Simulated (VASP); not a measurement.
# HfTaN3 (C222_1) in VASP: single point with PBE

Aim: the single point of HfTaN3 with PBE.

All numbers are computed with VASP 6.6.1; they aren't measurements. Logs are shortened: lines on timing, memory, paths and dates and some standing lists are left out, and cuts for length are marked.

## Step 1: The structure

The structure is orthorhombic, space group C222_1 (No. 20). Conventional cell: a = 3.059 Å, b = 9.907 Å, c = 7.397 Å, α = 90.00°, β = 90.00°, γ = 90.00°. Hf (site symmetry 2) has 6 N at 2.13 to 2.35 Å as nearest neighbours. Ta (site symmetry 2) is surrounded by 6 N at 1.99 to 2.27 Å. N (site symmetry 2) is surrounded by 2 Ta at 2.07 Å and 2 Hf at 2.13 Å. N (site symmetry 1) has 2 Ta at 1.99 to 2.27 Å as nearest neighbours.

The cell was built by a generator and needn't be a form met in nature.

## Step 2: Single point, PBE

INCAR reads:

```
SYSTEM = HfTaN3
  PREC = Normal
  ENCUT = 520
  EDIFF = 1E-5
  ISMEAR = 0
  SIGMA = 0.15
  LREAL = Auto
  LASPH = .True.
  NELM = 80
  ALGO = Fast
  ISIF = 2
  LWAVE = .False.
  LCHARG = .False.
  GGA = PE
```

KPOINTS reads:

```
Automatic mesh
0
Gamma
  8 8 3
  0 0 0
```

POSCAR reads:

```
HfTaN3
1.0
    1.5293600000     -4.9536400000      0.0000000000
    1.5293600000      4.9536400000      0.0000000000
    0.0000000000      0.0000000000      7.3970900000
Hf Ta N
2 2 6
Direct
    0.7583600000      0.2416400000      0.7500000000
    0.2416400000      0.7583600000      0.2500000000
    0.4327760000      0.4327760000      0.5000000000
    0.5672240000      0.5672240000      0.0000000000
    0.4080860000      0.5919140000      0.7500000000
    0.5919140000      0.4080860000      0.2500000000
    0.1364190000      0.8579050000      0.5713870000
    0.1420950000      0.8635810000      0.9286130000
    0.8635810000      0.1420950000      0.0713870000
    0.8579050000      0.1364190000      0.4286130000
```

Potentials or basis: VASP PAW PBE potentials, release 64 (Hf_pv, Ta_pv, N).

Launch:

```
$ cat potpaw_PBE.64/Hf_pv/POTCAR potpaw_PBE.64/Ta_pv/POTCAR potpaw_PBE.64/N/POTCAR > POTCAR
$ mpirun -np 1 vasp_std > vasp.out
```

OUTCAR:

```text
SYSTEM = HfTaN3
   PREC = Normal
   ENCUT = 520
   EDIFF = 1E-5
   ISMEAR = 0
   LREAL = Auto
   LASPH = .True.
   NELM = 80
   ISIF = 2
   GGA = PE

 ion  position               nearest neighbor table
   1  0.758  0.242  0.750-   5 2.13   5 2.13   7 2.33   8 2.33   7 2.35   8 2.35  10 2.58   9 2.58
                             4 3.16   3 3.16   4 3.30   3 3.30   4 3.49   3 3.49
   2  0.242  0.758  0.250-   6 2.13   6 2.13   9 2.33  10 2.33  10 2.35   9 2.35   8 2.58   7 2.58
                             4 3.16   3 3.16   4 3.30   3 3.30   4 3.49   3 3.49
   3  0.433  0.433  0.500-   7 1.99  10 1.99   5 2.07   6 2.07   7 2.27  10 2.27   1 3.16   2 3.16
                             1 3.30   2 3.30   1 3.49   2 3.49
   4  0.567  0.567  0.000-   8 1.99   9 1.99   5 2.07   6 2.07   8 2.27   9 2.27   1 3.16   2 3.16
                             1 3.30   2 3.30   1 3.49   2 3.49
   5  0.408  0.592  0.750-   3 2.07   4 2.07   1 2.13   1 2.13
   6  0.592  0.408  0.250-   3 2.07   4 2.07   2 2.13   2 2.13
   7  0.136  0.858  0.571-   3 1.99   3 2.27   1 2.33   1 2.35   2 2.58
   8  0.142  0.864  0.929-   4 1.99   4 2.27   1 2.33   1 2.35   2 2.58
   9  0.864  0.142  0.071-   4 1.99   4 2.27   2 2.33   2 2.35   1 2.58
  10  0.858  0.136  0.429-   3 1.99   3 2.27   2 2.33   2 2.35   1 2.58

  LATTYP: Found a base centered orthorhombic cell.
 ALAT       =     3.0587200000
 B/A-ratio  =     3.2390280902
 C/A-ratio  =     2.4183612753

  Lattice vectors:

 A1 = (   1.5293600000,  -4.9536400000,   0.0000000000)
 A2 = (   1.5293600000,   4.9536400000,   0.0000000000)
 A3 = (   0.0000000000,   0.0000000000,   7.3970900000)

Analysis of symmetry for initial positions (statically):
=====================================================================
 Subroutine PRICEL returns:
 Original cell was already a primitive cell.

 Routine SETGRP: Setting up the symmetry group for a
 base centered orthorhombic supercell.

 Subroutine GETGRP returns: Found  4 space group operations
 (whereof  2 operations were pure point group operations)
 out of a pool of  8 trial point group operations.

The static configuration has the point symmetry C_2 .
 The point group associated with its full space group is D_2 .

Analysis of symmetry for dynamics (positions and initial velocities):
=====================================================================
 Subroutine PRICEL returns:
 Original cell was already a primitive cell.

 Routine SETGRP: Setting up the symmetry group for a
 base centered orthorhombic supercell.

 Subroutine GETGRP returns: Found  4 space group operations
 (whereof  2 operations were pure point group operations)
 out of a pool of  8 trial point group operations.

The dynamic configuration has the point symmetry C_2 .
 The point group associated with its full space group is D_2 .

 Subroutine INISYM returns: Found  4 space group operations
 (whereof  2 operations are pure point group operations),
 and found     1 'primitive' translations

----------------------------------------------------------------------------------------

                                     Primitive cell

  volume of cell :     112.0792

  direct lattice vectors                    reciprocal lattice vectors
     1.529360000 -4.953640000  0.000000000     0.326934142 -0.100935877  0.000000000
     1.529360000  4.953640000  0.000000000     0.326934142  0.100935877  0.000000000
     0.000000000  0.000000000  7.397090000     0.000000000  0.000000000  0.135188297

  length of vectors
     5.184350611  5.184350611  7.397090000     0.342160759  0.342160759  0.135188297

  position of ions in fractional coordinates (direct lattice)
     0.758360000  0.241640000  0.750000000
     0.241640000  0.758360000  0.250000000
     0.432776000  0.432776000  0.500000000
     0.567224000  0.567224000  0.000000000
     0.408086000  0.591914000  0.750000000
     0.591914000  0.408086000  0.250000000
     0.136419000  0.857905000  0.571387000
     0.142095000  0.863581000  0.928613000
     0.863581000  0.142095000  0.071387000
     0.857905000  0.136419000  0.428613000

  ion indices of the primitive-cell ions
   primitive index   ion index
                 1           1
                 2           2
                 3           3
                 4           4
                 5           5
                 6           6
                 7           7
                 8           8
                 9           9
                10          10

----------------------------------------------------------------------------------------

 KPOINTS: Automatic mesh

Automatic generation of k-mesh.
 Grid dimensions read from file:
 generate k-points for:    8    8    3

 Generating k-lattice:

  Cartesian coordinates                     Fractional coordinates (reciprocal lattice)
     0.040866768 -0.012616985  0.000000000     0.125000000  0.000000000  0.000000000
     0.040866768  0.012616985  0.000000000     0.000000000  0.125000000  0.000000000
     0.000000000  0.000000000  0.045062766     0.000000000  0.000000000  0.333333333

  Length of vectors
     0.042770095  0.042770095  0.045062766

  Shift w.r.t. Gamma in fractional coordinates (k-lattice)
     0.000000000  0.000000000  0.000000000

 Subroutine IBZKPT returns following result:
 ===========================================

 Found     42 irreducible k-points:

 Following reciprocal coordinates:
            Coordinates               Weight
  0.000000  0.000000  0.000000      1.000000
  0.125000  0.000000  0.000000      4.000000
  0.250000  0.000000  0.000000      4.000000
  0.375000  0.000000  0.000000      4.000000
  0.500000  0.000000  0.000000      2.000000
  0.125000  0.125000  0.000000      2.000000
[... 16 lines left out ...]
  0.125000  0.000000  0.333333      8.000000
  0.250000  0.000000  0.333333      8.000000
 [... further k-points ...]
   k-points           NKPTS =     42   k-points in BZ     NKDIM =     42   number of bands    NBANDS=     43
   number of dos      NEDOS =    301   number of ions     NIONS =     10
   total plane-waves  NPLWV =  37800
   dimension x,y,z NGX =    30 NGY =   30 NGZ =   42
   dimension x,y,z NGXF=    60 NGYF=   60 NGZF=   84
   ions per type =               2   2   6
   NGX,Y,Z   is equivalent  to a cutoff of   9.62,  9.62,  9.44 a.u.
   NGXF,Y,Z  is equivalent  to a cutoff of  19.24, 19.24, 18.88 a.u.
 SYSTEM =  HfTaN3
   PREC   = normal    normal or accurate (medium, high low for compatibility)
   ISTART =      0    job   : 0-new  1-cont  2-samecut
   ICHARG =      2    charge: 1-file 2-atom 10-const
   ISPIN  =      1    spin polarized calculation?
   LNONCOLLINEAR =      F non collinear calculations
   LSORBIT =      F    spin-orbit coupling
   LASPH  =      T    aspherical Exc in radial PAW
   ENCUT  =  520.0 eV  38.22 Ry    6.18 a.u.   9.64  9.64 13.75*2*pi/ulx,y,z
   NELM   =     80;   NELMIN=  2; NELMDL= -5     # of ELM steps
   EDIFF  = 0.1E-04   stopping-criterion for ELM
   LREAL  =      T    real-space projection
   EDIFFG = 0.1E-03   stopping-criterion for IOM
   NSW    =      0    number of steps for IOM
   IBRION =     -1    ionic relax: 0-MD 1-quasi-New 2-CG
   NFREE  =      0    steps in history (QN), initial steepest desc. (CG)
   ISIF   =      2    stress and relaxation
   ISYM   =      2    0-nonsym 1-usesym 2-fastsym
   POTIM  = 0.5000    time-step for ionic-motion
   TEBEG  =    0.0;   TEEND  =   0.0 temperature during run
   PSTRESS=    0.0 pullay stress
   NELECT =      72.0000    total number of electrons
   NUPDOWN=      -1.0000    fix difference up-down
   EMIN   =  10.00;   EMAX   =-10.00  energy-range for DOS
   EFERMI =   0.00;   METHOD = LEGACY
   ISMEAR =     0;   SIGMA  =   0.15  broadening in eV -4-tet -1-fermi 0-gaus
   EFERMI_NEDOS =   21; number of points for ismear=-14 and -15
   IALGO  =     68    algorithm
   IMIX   =      4    mixing-type and parameters
     AMIX     =   0.40;   BMIX     =  1.00
     AMIX_MAG =   1.60;   BMIX_MAG =  1.00
  volume/ion in A,a.u.               =      11.21        75.63
  Fermi-wavevector in a.u.,A,eV,Ry     =   1.412572  2.669374 27.148522  1.995360
  Thomas-Fermi vector in A             =   2.534307
   LORBIT       =      0    0 simple, 1 ext, 2 COOP (PROOUT), +10 PAW based schemes
   GGA     = PE    functional components
   LHFCALC =     F    Hartree Fock is set to
   AEXX    =    0.0000 exact exchange contribution
   IVDW    =     0    specifies the selected vdW correction
   LEPSILON=     F    determine dielectric tensor
   LRPA    =     F    only Hartree local field effects (RPA)
 non-spin polarized calculation
 RMM-DIIS sequential band-by-band and
 Gauss-broadening in eV      SIGMA  =   0.15
  energy-cutoff  :      520.00
  volume of cell :      112.08
 maximum number of plane-waves:      3036
   NGX = 19   NGY = 19   NGZ = 27

 number of electron      72.0000048 magnetization

 Free energy of the ion-electron system (eV)
  ---------------------------------------------------
  ext. energy  EPLUGINS =         0.00000000
  ---------------------------------------------------
  free energy    TOTEN  =      -106.66355654 eV

  energy without entropy =     -106.66077002  energy(sigma->0) =     -106.66216328

 E-fermi :   5.9220     XC(G=0): -12.3777

 val. band max:        5.8744199314   @ k =  -0.3750   0.3750   0.0000
 cond. band min:       5.9519032609   @ k =  -0.1250   0.1250   0.0000
 fundamental gap:      0.0774833294
 Fermi energy:         5.9219562323

 k-point     1 :       0.0000    0.0000    0.0000
  band No.  band energies     occupation
      1     -28.9681      2.00000
      2     -28.9503      2.00000
      3     -28.9083      2.00000
      4     -28.8112      2.00000
      5     -28.6593      2.00000
      6     -28.6562      2.00000
[... 35 lines left out ...]
     42       9.5337      0.00000
     43       9.8149      0.00000
[... 1017 lines left out ...]
      3     -28.9128      2.00000
      4     -28.9113      2.00000
      5     -28.8599      2.00000
      6     -28.8125      2.00000
[... 35 lines left out ...]
     42       9.2989      0.00000
     43      10.1779      0.00000

 [... further k-points ...]

------------------------ aborting loop because EDIFF is reached ----------------------------------------

  FORCE on cell =-STRESS in cart. coord.  units (eV):
  Direction    XX          YY          ZZ          XY          YZ          ZX
  --------------------------------------------------------------------------------------
  -------------------------------------------------------------------------------------
  Total        0.0241382      0.0889487     -0.0426448      0.0000000      0.0000000      0.0000000
  in kB        0.3450565      1.2715258     -0.6096094      0.0000000      0.0000000      0.0000000
  external PRESSURE =       0.3356576 kB  Pullay stress =       0.0000000 kB

 VOLUME and BASIS-vectors are now :
 -----------------------------------------------------------------------------
  energy-cutoff  :      520.00
  volume of cell :      112.08
      direct lattice vectors                 reciprocal lattice vectors
     1.529360000 -4.953640000  0.000000000     0.326934142 -0.100935877  0.000000000
     1.529360000  4.953640000  0.000000000     0.326934142  0.100935877  0.000000000
     0.000000000  0.000000000  7.397090000     0.000000000  0.000000000  0.135188297

 POSITION                                       TOTAL-FORCE (eV/Angst)
 -----------------------------------------------------------------------------------
      1.52936     -2.55964      5.54782        -0.000000      0.036294      0.000000
      1.52936      2.55964      1.84927        -0.000000     -0.036294      0.000000
      1.32374      0.00000      3.69855         0.010007      0.000000      0.000000
      1.73498      0.00000      0.00000        -0.010007      0.000000      0.000000
      1.52936      0.91062      5.54782        -0.000000     -0.009565      0.000000
      1.52936     -0.91062      1.84927        -0.000000      0.009565      0.000000
      1.52068      3.57398      4.22660        -0.004214     -0.006768      0.007313
      1.53804      3.57398      6.86903         0.004214     -0.006768     -0.007313
      1.53804     -3.57398      0.52806         0.004214      0.006768      0.007313
      1.52068     -3.57398      3.17049        -0.004214      0.006768     -0.007313
 -----------------------------------------------------------------------------------
    total drift:                                0.000000     -0.000000     -0.000000

  FREE ENERGIE OF THE ION-ELECTRON SYSTEM (eV)
  ---------------------------------------------------
  free  energy   TOTEN  =      -106.6635565390 eV

  energy  without entropy=     -106.6607700215  energy(sigma->0) =     -106.66216328
```

It took 1.8 min on 1 thread of Intel Xeon 6975P-C (Granite Rapids), shared host; peak memory 0.27 GiB.

What came out:

```yaml
Free_energy: -106.6636 eV
Pressure: 0.0 GPa
Largest_force: 0.036 eV/Å
Band_gap_on_the_k_mesh: none (metal or under the smearing width)
```

Forces in eV/Å, atoms in the order of the input:
```
Hf   0.000  0.036  0.000
Hf   0.000 -0.036  0.000
Ta   0.010  0.000  0.000
Ta  -0.010  0.000  0.000
N    0.000 -0.010  0.000
N    0.000  0.010  0.000
N   -0.004 -0.007  0.007
N    0.004 -0.007 -0.007
N    0.004  0.007  0.007
N   -0.004  0.007 -0.007
```

Stress tensor (GPa, compression positive):
```
 0.03  0.00  0.00
 0.00  0.13  0.00
 0.00  0.00 -0.06
```

The run has no spin-orbit coupling, so splittings on Hf, Ta are missing.
